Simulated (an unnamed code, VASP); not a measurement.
# Te2Mo (zigzag MoTe2 ribbon N=4 bare edges): VASP beside the unnamed code, part 2 of 2

One calculation is typed for both programs; each brings its own data sets. How far apart do they land? The structure shown is the start of the unnamed-code relaxation below; VASP solves that cell, so the two are compared at the walk's first step.

VASP 6.6.1 and the unnamed code.

So far: Starting point; the unnamed code: relaxation, PBE.

## Step 3: VASP: single point, PBE, start cell

Level of this step: PBE, spin-polarised from a ferrimagnetic start; plane waves and PAW (Mo_sv, Te) (VASP).

The same cell, functional, mesh and smearing now go to VASP, with its own data sets.

Lines of VASP's logs that name or quote its potential files are left out.

Input file INCAR:

```
SYSTEM = Te2Mo
PREC = Accurate
ENCUT = 400
EDIFF = 1E-06
NELM = 200
ISMEAR = -1
SIGMA = 0.05
LREAL = .FALSE.
ALGO = Normal
GGA = PE
NBANDS = 71
ISPIN = 2
MAGMOM = 0.02 -0.04 -0.02 0.05 -0 -0 -0.19 -0.19 -0 -0 -0.02 -0.02
LASPH = .TRUE.
LMAXMIX = 4
LORBIT = 11
LWAVE = .FALSE.
LCHARG = .FALSE.
ISIF = 2
GGA_COMPAT = .FALSE.
KPAR = 2
```

Input file POSCAR:

```
Te2Mo
1.0
   17.2480000000      0.0000000000      0.0000000000
    0.0000000000     10.6200000000      0.0000000000
    0.0000000000      0.0000000000      3.5500000000
Mo Te
4 8
Direct
    0.2029220779      0.5000000000      0.0000000000
    0.5594144249      0.5000000000      0.0000000000
    0.3811682514      0.5000000000      0.5000000000
    0.7376606563      0.5000000000      0.5000000000
    0.4405836619      0.6704331450      0.0000000000
    0.4405836619      0.3295668550      0.0000000000
    0.7970760088      0.6704331450      0.0000000000
    0.7970760088      0.3295668550      0.0000000000
    0.2623374884      0.6704331450      0.5000000000
    0.2623374884      0.3295668550      0.5000000000
    0.6188298353      0.6704331450      0.5000000000
    0.6188298353      0.3295668550      0.5000000000
```

Input file KPOINTS:

```
Automatic mesh
0
Gamma
1 1 23
0 0 0
```

Potentials, in the order of the species: Mo_sv and Te (PBE family, release 64).

Started as:

```sh
$ mpirun -np 2 vasp_std
```

Numbers of over 12 decimals in the logs are rounded to 6 here.

Output:

```text
[banner, memory and clock lines left out]
running    2 mpi-ranks, on    1 nodes
 distrk:  each k-point on    1 cores,    2 groups
 distr:  one band on    1 cores,    1 groups

 POSCAR found type information on POSCAR MoTe
 POSCAR found :  2 types and      12 ions
 LDA part: xc-table for (Slater+PW92), standard interpolation
 POSCAR, INCAR and KPOINTS ok, starting setup
 FFT: planning ... GRIDC
 FFT: planning ... GRID_SOFT
 FFT: planning ... GRID
 WAVECAR not read
 entering main loop
       N       E                     dE             d eps       ncg     rms          rms(c)
DAV:   1     0.641013331605E+03    0.64101E+03   -0.44782E+04  4240   0.964E+02
DAV:   2    -0.198556671901E+02   -0.66087E+03   -0.63730E+03  4273   0.237E+02
DAV:   3    -0.699724074173E+02   -0.50117E+02   -0.48825E+02  4184   0.572E+01
DAV:   4    -0.718614170478E+02   -0.18890E+01   -0.18625E+01  4544   0.106E+01
DAV:   5    -0.719054246740E+02   -0.44008E-01   -0.43918E-01  4326   0.185E+00    0.276E+01
DAV:   6    -0.759810955046E+02   -0.40757E+01   -0.78829E+01  3745   0.177E+01    0.232E+01
DAV:   7    -0.746738807161E+02    0.13072E+01   -0.70154E+01  4000   0.236E+01    0.172E+01
DAV:   8    -0.701045791014E+02    0.45693E+01   -0.27491E+01  3819   0.140E+01    0.999E+00
DAV:   9    -0.683399351029E+02    0.17646E+01   -0.31781E+00  3515   0.656E+00    0.448E+00
DAV:  10    -0.682226656932E+02    0.11727E+00   -0.77176E-01  4096   0.304E+00    0.374E+00
DAV:  11    -0.681780253168E+02    0.44640E-01   -0.12014E-01  3798   0.113E+00    0.306E+00
DAV:  12    -0.681808773568E+02   -0.28520E-02   -0.33419E-02  3993   0.781E-01    0.240E+00
DAV:  13    -0.681880572467E+02   -0.71799E-02   -0.17996E-01  3864   0.170E+00    0.164E+00
DAV:  14    -0.681501195173E+02    0.37938E-01   -0.76790E-02  3960   0.112E+00    0.835E-01
[...]
DAV:  31    -0.681526125203E+02   -0.12054E-03   -0.47415E-04  4034   0.497E-02    0.106E-01
DAV:  32    -0.681529246313E+02   -0.31211E-03   -0.47343E-04  3612   0.510E-02    0.518E-02
DAV:  33    -0.681530037717E+02   -0.79140E-04   -0.20211E-04  3819   0.342E-02    0.116E-02
DAV:  34    -0.681530565585E+02   -0.52787E-04   -0.12070E-04  3669   0.237E-02    0.915E-03
DAV:  35    -0.681530596160E+02   -0.30575E-05   -0.45445E-05  3676   0.161E-02    0.853E-03
DAV:  36    -0.681530644609E+02   -0.48449E-05   -0.52018E-06  3196   0.650E-03    0.413E-03
DAV:  37    -0.681530660770E+02   -0.16161E-05   -0.19286E-06  2979   0.312E-03    0.495E-03
DAV:  38    -0.681530662896E+02   -0.21257E-06   -0.14895E-06  2512   0.295E-03
   1 F= -.68153066E+02 E0= -.68116812E+02  d E =-.725080E-01  mag=    -0.3195
```

From OUTCAR (step 3):

```text
ion  position               nearest neighbor table
   1  0.203  0.500  0.000-   9 2.73  10 2.73   9 2.73  10 2.73
   2  0.559  0.500  0.000-   5 2.73   6 2.73  11 2.73  12 2.73  11 2.73  12 2.73
   3  0.381  0.500  0.500-   9 2.73  10 2.73   5 2.73   6 2.73   5 2.73   6 2.73
   4  0.738  0.500  0.500-   7 2.73   8 2.73   7 2.73   8 2.73  11 2.73  12 2.73
   5  0.441  0.670  0.000-   2 2.73   3 2.73   3 2.73  11 3.55  11 3.55   9 3.55   9 3.55   6 3.62

  LATTYP: Found a simple orthorhombic cell.
 ALAT       =     3.5500000000
 B/A-ratio  =     2.9915492958
 C/A-ratio  =     4.8585915493

 Subroutine GETGRP returns: Found  4 space group operations
 (whereof  4 operations were pure point group operations)

The static configuration has the point symmetry C_2v.

 Found     12 irreducible k-points:

   k-points           NKPTS =     12   k-points in BZ     NKDIM =     12   number of bands    NBANDS=     71

   dimension x,y,z NGX =   120 NGY =   70 NGZ =   24
   dimension x,y,z NGXF=   240 NGYF=  140 NGZF=   48

   ENCUT  =  400.0 eV  29.40 Ry    5.42 a.u.  28.13 17.32  5.79*2*pi/ulx,y,z

   NELECT =     104.0000    total number of electrons

 k-points in reciprocal lattice and weights: Automatic mesh
   0.00000000  0.00000000  0.00000000       0.043
   0.00000000  0.00000000  0.04347826       0.087
   0.00000000  0.00000000  0.08695652       0.087
   0.00000000  0.00000000  0.13043478       0.087
   0.00000000  0.00000000  0.17391304       0.087
   0.00000000  0.00000000  0.21739130       0.087
   0.00000000  0.00000000  0.26086957       0.087
   0.00000000  0.00000000  0.30434783       0.087
   0.00000000  0.00000000  0.34782609       0.087
   0.00000000  0.00000000  0.39130435       0.087
   0.00000000  0.00000000  0.43478261       0.087
   0.00000000  0.00000000  0.47826087       0.087

 average (electrostatic) potential at core
       1 -80.3951       2 -80.2656       3 -80.3971       4 -80.3248       5 -93.0814
       6 -93.0814       7 -92.5722       8 -92.5722       9 -93.1750      10 -93.1750
      11 -92.9772      12 -92.9772

 E-fermi :   1.4252

 spin component 1
 k-point     1 :       0.0000    0.0000    0.0000
  band No.  band energies     occupation
    ...
     48       0.4718      1.00000
     49       0.6610      1.00000
     50       0.7220      1.00000
     51       1.0551      0.99939
     52       1.1528      0.99571
     53       1.5016      0.17809
     54       1.5827      0.04104
     55       2.5122      0.00000
     56       2.5227      0.00000
     57       2.7223      0.00000
    ...

 k-point     2 :       0.0000    0.0000    0.0435
  band No.  band energies     occupation
    ...
     48       0.5661      1.00000
     49       0.6392      1.00000
     50       0.7263      1.00000
     51       1.0285      0.99964
     52       1.2041      0.98812
     53       1.5007      0.18091
     54       1.5678      0.05459
     55       2.5007      0.00000
     56       2.5223      0.00000
     57       2.7187      0.00000
    ...

 k-point     3 :       0.0000    0.0000    0.0870
  band No.  band energies     occupation
    ...
     48       0.5743      1.00000
     49       0.6236      1.00000
     50       0.7363      1.00000
     51       0.9803      0.99986
     52       1.3361      0.85591
     53       1.5005      0.18133
     54       1.5235      0.12281
     55       2.4724      0.00000
     56       2.5309      0.00000
     57       2.6985      0.00000
    ...

 k-point     4 :       0.0000    0.0000    0.1304
  band No.  band energies     occupation
    ...
     48       0.5450      1.00000
     49       0.6327      1.00000
     50       0.7474      1.00000
     51       0.9498      0.99993
     52       1.4047      0.60110
     53       1.5117      0.15059
     54       1.5488      0.07787
     55       2.4418      0.00000
     56       2.5547      0.00000
     57       2.6563      0.00000
    ...

 k-point     5 :       0.0000    0.0000    0.1739
  band No.  band energies     occupation
    ...
     48       0.5271      1.00000
     49       0.5976      1.00000
     50       0.7651      1.00000
     51       0.9389      0.99994
     52       1.3237      0.88388
     53       1.5496      0.07670
     54       1.6992      0.00415
     55       2.4145      0.00000
     56       2.5750      0.00000
     57       2.6100      0.00000
    ...

 k-point     6 :       0.0000    0.0000    0.2174
  band No.  band energies     occupation
    ...
     48       0.4780      1.00000
     49       0.5290      1.00000
     50       0.7948      1.00000
     51       0.9528      0.99992
     52       1.2701      0.95691
     53       1.6198      0.01998
     54       1.7930      0.00064
     55       2.3618      0.00000
     56       2.5617      0.00000
     57       2.5839      0.00000
    ...

  Total       -1.4875555     -1.7322195     -4.9121340      0.0000000      0.0000000      0.0000000
  in kB       -3.6651534     -4.2679752    -12.1028925      0.0000000      0.0000000      0.0000000
  external PRESSURE =      -6.6786737 kB  Pullay stress =       0.0000000 kB

  energy-cutoff  :      400.00
  volume of cell :      650.27
      direct lattice vectors                 reciprocal lattice vectors
    17.248000000  0.000000000  0.000000000     0.057977737  0.000000000  0.000000000
     0.000000000 10.620000000  0.000000000     0.000000000  0.094161959  0.000000000
     0.000000000  0.000000000  3.550000000     0.000000000  0.000000000  0.281690141

 POSITION                                       TOTAL-FORCE (eV/Angst)
 -----------------------------------------------------------------------------------
      3.50000      5.31000      0.00000         1.231715      0.000000     -0.000000
      9.64878      5.31000      0.00000        -0.247825      0.000000     -0.000000
      6.57439      5.31000      1.77500         0.103690      0.000000     -0.000000
     12.72317      5.31000      1.77500        -0.314000      0.000000     -0.000000
      7.59919      7.12000      0.00000         0.055887      0.006663     -0.000000
      7.59919      3.50000      0.00000         0.055887     -0.006663      0.000000
     13.74797      7.12000      0.00000         0.124613     -0.357334     -0.000000
     13.74797      3.50000      0.00000         0.124613      0.357334      0.000000
      4.52480      7.12000      1.77500        -0.678487     -0.274585     -0.000000
      4.52480      3.50000      1.77500        -0.678487      0.274585      0.000000
     10.67358      7.12000      1.77500         0.111197      0.145724      0.000000
     10.67358      3.50000      1.77500         0.111197     -0.145724     -0.000000
 -----------------------------------------------------------------------------------
    total drift:                               -0.000723      0.000000     -0.000000

  FREE ENERGIE OF THE ION-ELECTRON SYSTEM (eV)
  ---------------------------------------------------
  free  energy   TOTEN  =       -68.1530662896 eV

  energy  without entropy=      -68.0805582894  energy(sigma->0) =      -68.11681229

 total charge
# of ion       s       p       d       tot
------------------------------------------
    1        2.231   6.072   3.956  12.259
    2        2.248   6.140   3.971  12.359
    3        2.247   6.138   3.968  12.353
    4        2.263   6.143   3.908  12.313
    5        1.384   1.973   0.058   3.415
    6        1.384   1.973   0.058   3.415
    7        1.388   1.946   0.037   3.371
    8        1.388   1.946   0.037   3.371
    9        1.379   1.967   0.058   3.403
   10        1.379   1.967   0.058   3.403
   11        1.389   1.959   0.061   3.409
   12        1.389   1.959   0.061   3.409
--------------------------------------------------
tot         20.069  40.181  16.229  76.479

 magnetization (x)
# of ion       s       p       d       tot
------------------------------------------
    1       -0.000   0.000   0.013   0.013
    2       -0.000  -0.001  -0.031  -0.033
    3       -0.000  -0.000   0.004   0.003
    4        0.003   0.002   0.126   0.130
    5       -0.000  -0.001  -0.000  -0.001
    6       -0.000  -0.001  -0.000  -0.001
    7       -0.002  -0.109   0.000  -0.111
    8       -0.002  -0.109   0.000  -0.111
    9       -0.000  -0.001   0.000  -0.001
   10       -0.000  -0.001   0.000  -0.001
   11       -0.001  -0.009  -0.001  -0.011
   12       -0.001  -0.009  -0.001  -0.011
--------------------------------------------------
tot         -0.004  -0.239   0.110  -0.133

[... 6 further parts left out ...]
```

The magnetic state follows from one typed start and may not be the lowest.

## Step 4: Differences

Known differences besides the potentials themselves: VASP starts from the moments at which the unnamed code ended; the data sets hold 184 valence electrons in the unnamed code (on its default PAW (the set named soft_2) files) and 104 in VASP; the cutoff is 420 eV in the unnamed code and 400 eV in VASP. Total energies have different zeros and are not compared.

Forces on 7 of the 12 atoms, those with the largest forces and the largest differences (eV/Å; atoms numbered as in POSCAR):

```
atom        unnamed x, y, z           VASP x, y, z
 Mo1    1.346, 0.000, 0.000    1.232, 0.000, 0.000
 Mo3    0.282, 0.000, 0.000    0.104, 0.000, 0.000
 Mo4   -0.342, 0.000, 0.000   -0.314, 0.000, 0.000
 Te7   0.143, -0.396, 0.000   0.125, -0.357, 0.000
 Te8    0.143, 0.396, 0.000    0.125, 0.357, 0.000
 Te9   -0.792, 0.004, 0.000  -0.678, -0.275, 0.000
Te10  -0.792, -0.004, 0.000   -0.678, 0.275, 0.000
```

The forces differ by 81 meV/Å r.m.s., which is 27.5 % of the r.m.s. force of 0.294 eV/Å (both taken over all components). Moments aren't recorded for both runs of this pair, so they may hold unlike magnetic states.

## Step 5: Outcome

| Property | Result |
| --- | --- |
| r.m.s. force difference (single point, PBE, start cell) | 27 % of the r.m.s. force |

In words: The r.m.s. force difference is 27 % of the r.m.s. force (single point, PBE, start cell), beyond the 3 % picked in this series as the mark of a large difference. The data sets hold unlike numbers of valence electrons (184 in the unnamed code and 104 in VASP), so part of the differences may come from the potentials. What causes the difference of the single point, PBE, start cell pair stays open here. Such differences can come from data sets, numerical settings and the points named under the comparisons, not from the functional's error against experiment.

[Lines on the potential files, build, host, timing and source positions are cut from VASP's logs without a mark.]

[Logs are printed without paths, hosts, clocks, repeated set-up lines and the standing remarks that a program may print on its own settings, such as how far it seeks lower states.]

[Hosts, paths, dates, database ids (printed as entryN), source tags and the programs' standing remarks are cut or masked in the printed files.]

[VASP runs that did not converge can be left out without a line of their own.]
